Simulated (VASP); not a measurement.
Level of theory: LDA (Ceperley-Alder, Perdew-Zunger), VASP's LDA PAW potentials (set 64) (plane waves; VASP).

VASP ran on this input.

### INCAR
```
SYSTEM = K
PREC = Accurate
ENCUT = 500
EDIFF = 1E-6
NELM = 100
ALGO = Normal
LREAL = .FALSE.
LASPH = .TRUE.
ISMEAR = 1
SIGMA = 0.1
LWAVE = .FALSE.
LCHARG = .FALSE.
IBRION = 2
ISIF = 3
NSW = 40
EDIFFG = -0.02
PSTRESS = 300
```

File POSCAR:
```
K
1
   -1.8504965085     1.8504965085     1.8504965085
    1.8504965085    -1.8504965085     1.8504965085
    1.8504965085     1.8504965085    -1.8504965085
K
1
Direct
  0.0000000000   0.0000000000   0.0000000000
```

**KPOINTS**
```
Automatic
0
G
14 14 14
0 0 0
```

POTCAR, in this order: K_sv (LDA.64 set). Program: vasp_std.

Output

**OSZICAR**
```
       N       E                     dE             d eps       ncg     rms          rms(c)
DAV:   1     0.532534039197E+02    0.53253E+02   -0.43331E+03  1664   0.979E+02
DAV:   2     0.117798181406E+01   -0.52075E+02   -0.51545E+02  1752   0.244E+02
DAV:   3     0.120394280089E+00   -0.10576E+01   -0.10327E+01  2704   0.325E+01
DAV:   4     0.107622602875E+00   -0.12772E-01   -0.12633E-01  2112   0.246E+00
DAV:   5     0.107514330937E+00   -0.10827E-03   -0.10827E-03  2856   0.150E-01    0.643E+00
DAV:   6     0.116060000863E+00    0.85457E-02   -0.37654E-02  1776   0.226E+00    0.425E+00
DAV:   7     0.110967865368E+00   -0.50921E-02   -0.38870E-02  2224   0.213E+00    0.501E-01
DAV:   8     0.112120598082E+00    0.11527E-02   -0.64364E-03  1768   0.103E+00    0.132E-01
DAV:   9     0.112127738739E+00    0.71407E-05   -0.19045E-04  2792   0.129E-01    0.974E-02
DAV:  10     0.112126575978E+00   -0.11628E-05   -0.47927E-06  1912   0.270E-02    0.361E-03
DAV:  11     0.112126407923E+00   -0.16805E-06   -0.17488E-07  1488   0.489E-03
   1 F= 0.48582110E+01 E0= 0.48584833E+01  d E =0.485821E+01
       N       E                     dE             d eps       ncg     rms          rms(c)
DAV:   1    -0.361109702905E+01   -0.37232E+01   -0.11725E+02  1904   0.142E+02    0.195E+01
DAV:   2     0.505468898670E+00    0.41166E+01   -0.91428E+00  1720   0.375E+01    0.813E+00
DAV:   3     0.103515872521E+01    0.52969E+00   -0.25419E+00  2592   0.153E+01    0.355E+00
DAV:   4     0.992781491822E+00   -0.42377E-01   -0.16269E-01  2448   0.256E+00    0.161E+00
DAV:   5     0.952514439308E+00   -0.40267E-01   -0.48384E-02  2424   0.732E-01    0.567E-01
DAV:   6     0.943746328533E+00   -0.87681E-02   -0.89243E-03  2496   0.593E-01    0.608E-02
DAV:   7     0.943800552477E+00    0.54224E-04   -0.29941E-04  2304   0.194E-01    0.610E-02
DAV:   8     0.943795703586E+00   -0.48489E-05   -0.10656E-05  2152   0.321E-02    0.294E-02
DAV:   9     0.943792417331E+00   -0.32863E-05   -0.88759E-06  2112   0.115E-02    0.543E-03
DAV:  10     0.943792456018E+00    0.38686E-07   -0.13866E-07   880   0.321E-03
   2 F= 0.46835928E+01 E0= 0.46833656E+01  d E =-.174618E+00
       N       E                     dE             d eps       ncg     rms          rms(c)
DAV:   1     0.901168747146E+00   -0.42624E-01   -0.17215E-01  1936   0.545E+00    0.718E-01
DAV:   2     0.907074323355E+00    0.59056E-02   -0.14770E-02  1896   0.154E+00    0.202E-01
DAV:   3     0.908100010441E+00    0.10257E-02   -0.55203E-03  2328   0.707E-01    0.159E-01
DAV:   4     0.907966908486E+00   -0.13310E-03   -0.17410E-04  2672   0.136E-01    0.552E-02
DAV:   5     0.907900843147E+00   -0.66065E-04   -0.21629E-04  2272   0.834E-02    0.161E-02
DAV:   6     0.907904221994E+00    0.33788E-05   -0.55496E-06  2560   0.170E-02    0.590E-04
DAV:   7     0.907904213270E+00   -0.87249E-08   -0.99487E-08   840   0.273E-03
   3 F= 0.46832136E+01 E0= 0.46829826E+01  d E =-.174997E+00
```

**OUTCAR**
```
------------------------ aborting loop because EDIFF is reached ----------------------------------------
  FORCE on cell =-STRESS in cart. coord.  units (eV):
  Direction    XX          YY          ZZ          XY          YZ          ZX
  --------------------------------------------------------------------------------------
  Total        3.7920208      3.7920208      3.7920208      0.0000000      0.0000000     -0.0000000
  in kB      301.3279446    301.3279446    301.3279446      0.0000000      0.0000000     -0.0000000
  external PRESSURE =       1.3279446 kB  Pullay stress =     300.0000000 kB
  volume of cell :       20.16
      direct lattice vectors                 reciprocal lattice vectors
    -1.714591353  1.714591353  1.714591353     0.000000000  0.291614675  0.291614675
     1.714591353 -1.714591353  1.714591353     0.291614675  0.000000000  0.291614675
     1.714591353  1.714591353 -1.714591353     0.291614675  0.291614675  0.000000000
 POSITION                                       TOTAL-FORCE (eV/Angst)
 -----------------------------------------------------------------------------------
      0.00000      0.00000      0.00000         0.000000      0.000000     -0.000000
 -----------------------------------------------------------------------------------
    total drift:                               -0.000000      0.000000      0.000000
  FREE ENERGIE OF THE ION-ELECTRON SYSTEM (eV)
  ---------------------------------------------------
  free  energy   TOTEN  =         0.9079042133 eV

  energy  without entropy=        0.9072111222  energy(sigma->0) =        0.90767318
  enthalpy is  TOTEN    =         4.6832136256 eV   P V=        3.7753094123

 reached required accuracy - stopping structural energy minimisation
```
(Selected blocks of OUTCAR.)

### CONTCAR
```
K
   1.00000000000000
    -1.7145913525445875    1.7145913525445875    1.7145913525445875
     1.7145913525445875   -1.7145913525445875    1.7145913525445875
     1.7145913525445875    1.7145913525445875   -1.7145913525445875
  K
     1
Direct
     0.0000000000000000    0.0000000000000000    0.0000000000000000
```

**OUTCAR**
```
 val. band max:        5.0602025462   @ k =  -0.3571   0.4286   0.2857

 cond. band min:       5.0929648775   @ k =   0.2857   0.1429   0.0000


 Fermi energy:         5.0667803388

 k-point     1 :       0.0000    0.0000    0.0000
  band No.  band energies     occupation
      1     -27.8575      2.00000
      2      -9.9678      2.00000
      3      -9.9678      2.00000
      4      -9.9678      2.00000
      5       2.0168      2.00000
      6       9.5957      0.00000
      7       9.5957      0.00000
      8       9.5957      0.00000

 k-point     2 :       0.0714    0.0000    0.0000
  band No.  band energies     occupation
      1     -27.8258      2.00000
      2     -10.1292      2.00000
      3     -10.0076      2.00000
      4      -9.9713      2.00000
      5       2.2539      2.00000
      6       9.4126      0.00000
      7       9.5030      0.00000
      8       9.8087      0.00000

 k-point     3 :       0.1429    0.0000    0.0000
  band No.  band energies     occupation
      1     -27.7356      2.00000
      2     -10.5599      2.00000
      3     -10.1172      2.00000
      4      -9.9812      2.00000
      5       2.8871      2.00000
      6       8.9517      0.00000
      7       9.0927      0.00000
      8      10.4332      0.00000

 k-point     4 :       0.2143    0.0000    0.0000
  band No.  band energies     occupation
      1     -27.6016      2.00000
      2     -11.1370      2.00000
      3     -10.2707      2.00000
      4      -9.9958      2.00000
      5       3.6954      2.00000
      6       8.3842      0.00000
      7       8.4627      0.00000
      8      11.4272      0.00000

 k-point     5 :       0.2857    0.0000    0.0000
  band No.  band energies     occupation
      1     -27.4473      2.00000
      2     -11.7314      2.00000
      3     -10.4350      2.00000
      4     -10.0124      2.00000
      5       4.3160      2.00000
      6       7.8470      0.00000
      7       8.1753      0.00000
...
```

Energy and stress use the plane-wave basis of the starting cell.

The compound is K in the bcc structure. This run relaxes it under an external pressure of 30 GPa, where real potassium is no longer bcc, so the compressed cell is a hypothetical phase. Symmetry was kept, so distortions that lower it aren't found.
